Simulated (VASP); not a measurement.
Level of theory: rev-vdW-DF2, VASP's PBE PAW potentials (set 64) (plane waves; VASP 6.6.1).

Input for VASP

File KPOINTS:
```
k-points along high-symmetry lines
15
Line-mode
Reciprocal
  0.000000   0.000000   0.000000 ! GAMMA
  0.500000   0.000000   0.500000 ! X

  0.500000   0.000000   0.500000 ! X
  0.625000   0.250000   0.625000 ! U

  0.375000   0.375000   0.750000 ! K
  0.000000   0.000000   0.000000 ! GAMMA

  0.000000   0.000000   0.000000 ! GAMMA
  0.500000   0.500000   0.500000 ! L

  0.500000   0.500000   0.500000 ! L
  0.500000   0.250000   0.750000 ! W

  0.500000   0.250000   0.750000 ! W
  0.500000   0.000000   0.500000 ! X
```

**INCAR**
```
! general
SYSTEM    =  PtAl2
PREC      =  Accurate
ENCUT     =  520   ! plane-wave cut-off (eV)
LREAL     =  F   ! projection in real space or not
LASPH     =  T
ICHARG    =  11   ! fixed density

! electronic loop
EDIFF     =  1E-7
NELM      =  100   ! most electronic steps
ALGO      =  Normal
LMAXMIX   =  6

! smearing
ISMEAR    =  0
SIGMA     =  0.05

! functional
GGA       =  MK
LUSE_VDW  =  T
AGGAC     =  0.0
PARAM1    =  0.1234568
PARAM2    =  0.7114
ZAB_VDW   =  -1.8867

! output
LWAVE     =  F
LCHARG    =  F
LORBIT    =  11
```

File POSCAR:
```
PtAl2
1
    0.0000000000     2.9617590839     2.9617590839
    2.9617590839     0.0000000000     2.9617590839
    2.9617590839     2.9617590839     0.0000000000
Al Pt
2 1
Direct
  0.2500000000   0.2500000000   0.2500000000
  0.7500000000   0.7500000000   0.7500000000
  0.0000000000   0.0000000000   0.0000000000
```

POTCAR, in this order: Al Pt (PBE.64 set). Program: vasp_std. Read from the step before: CHGCAR.

Output

### OUTCAR
```
 ion  position               nearest neighbor table
   1  0.250  0.250  0.250-   3 2.56   3 2.56   3 2.56   3 2.56   2 2.96   2 2.96   2 2.96   2 2.96
                             2 2.96   2 2.96
   2  0.750  0.750  0.750-   3 2.56   3 2.56   3 2.56   3 2.56   1 2.96   1 2.96   1 2.96   1 2.96
                             1 2.96   1 2.96
   3  0.000  0.000  0.000-   2 2.56   2 2.56   2 2.56   1 2.56   2 2.56   1 2.56   1 2.56   1 2.56
  LATTYP: Found a face centered cubic cell.
 ALAT       =     5.9235181678
 Subroutine PRICEL returns:
 Original cell was already a primitive cell.
 Subroutine GETGRP returns: Found 48 space group operations
The static configuration has the point symmetry O_h .
The dynamic configuration has the point symmetry O_h .
 Subroutine INISYM returns: Found 48 space group operations
   k-points           NKPTS =     90   k-points in BZ     NKDIM =     90   number of bands    NBANDS=     12
   number of dos      NEDOS =    301   number of ions     NIONS =      3
   total plane-waves  NPLWV =  32768
   dimension x,y,z NGX =    32 NGY =   32 NGZ =   32
   dimension x,y,z NGXF=    64 NGYF=   64 NGZF=   64
   ions per type =               2   1
   PREC   = accura    normal or accurate (medium, high low for compatibility)
   ISTART =      0    job   : 0-new  1-cont  2-samecut
   ICHARG =     11    charge: 1-file 2-atom 10-const
   ISPIN  =      1    spin polarized calculation?
   LNONCOLLINEAR =      F non collinear calculations
...
```

### OSZICAR
```
       N       E                     dE             d eps       ncg     rms          rms(c)
DAV:   1     0.591439171393E+02    0.59144E+02   -0.68224E+03  2176   0.113E+03
DAV:   2    -0.105822507352E+02   -0.69726E+02   -0.62171E+02  2512   0.190E+02
DAV:   3    -0.123971568733E+02   -0.18149E+01   -0.17993E+01  2796   0.309E+01
DAV:   4    -0.124136126533E+02   -0.16456E-01   -0.16447E-01  2584   0.337E+00
DAV:   5    -0.124139149846E+02   -0.30233E-03   -0.30232E-03  2696   0.479E-01
DAV:   6    -0.124139229924E+02   -0.80079E-05   -0.80081E-05  2660   0.759E-02
DAV:   7    -0.124139232438E+02   -0.25136E-06   -0.25109E-06  2696   0.137E-02
DAV:   8    -0.124139232513E+02   -0.75237E-08   -0.74282E-08  2156   0.242E-03
   1 F= -.12413923E+02 E0= -.12413229E+02  d E =-.138864E-02
```

**OUTCAR**
```
 val. band max:        8.2410377980   @ k =   0.5000   0.4464   0.5536

 cond. band min:       8.2822574752   @ k =   0.2500   0.0000   0.2500



 k-point     1 :       0.0000    0.0000    0.0000
  band No.  band energies     occupation
      1      -2.4098      2.00000
      2       2.7428      2.00000
      3       2.7428      2.00000
      4       2.7428      2.00000
      5       4.0945      2.00000
      6       4.0945      2.00000
      7      10.6476      0.00000
      8      11.5826      0.00000
      9      11.5826      0.00000
     10      11.5826      0.00000
     11      13.1447      0.00000
     12      13.1447      0.00000

 k-point     2 :       0.0357    0.0000    0.0357
  band No.  band energies     occupation
      1      -2.3864      2.00000
      2       2.7273      2.00000
      3       2.7515      2.00000
      4       2.7515      2.00000
      5       4.0826      2.00000
      6       4.1001      2.00000
      7      10.6513      0.00000
      8      11.3584      0.00000
      9      11.3584      0.00000
     10      11.4603      0.00000
     11      13.1913      0.00000
     12      13.3806      0.00000

 k-point     3 :       0.0714    0.0000    0.0714
  band No.  band energies     occupation
      1      -2.3163      2.00000
      2       2.6820      2.00000
      3       2.7776      2.00000
      4       2.7776      2.00000
      5       4.0471      2.00000
      6       4.1169      2.00000
      7      10.6619      0.00000
      8      10.8885      0.00000
      9      10.8885      0.00000
     10      11.1195      0.00000
     11      13.3290      0.00000
     12      13.4334      0.00000

 k-point     4 :       0.1071    0.0000    0.1071
  band No.  band energies     occupation
      1      -2.1998      2.00000
      2       2.6106      2.00000
      3       2.8211      2.00000
      4       2.8211      2.00000
      5       3.9892      2.00000
      6       4.1441      2.00000
      7      10.3551      0.00000
...
```

The density is held fixed in this step, so its total energy and stress have no physical meaning. Unless said otherwise, spin-orbit coupling is left out, though it shifts the bands of the heavy elements here.

The compound is PtAl2 in the fluorite structure. It was relaxed first. It is a metal at this level: bands cross the Fermi level along the path, so the "val. band max" and "cond. band min" in the output don't bound a gap.
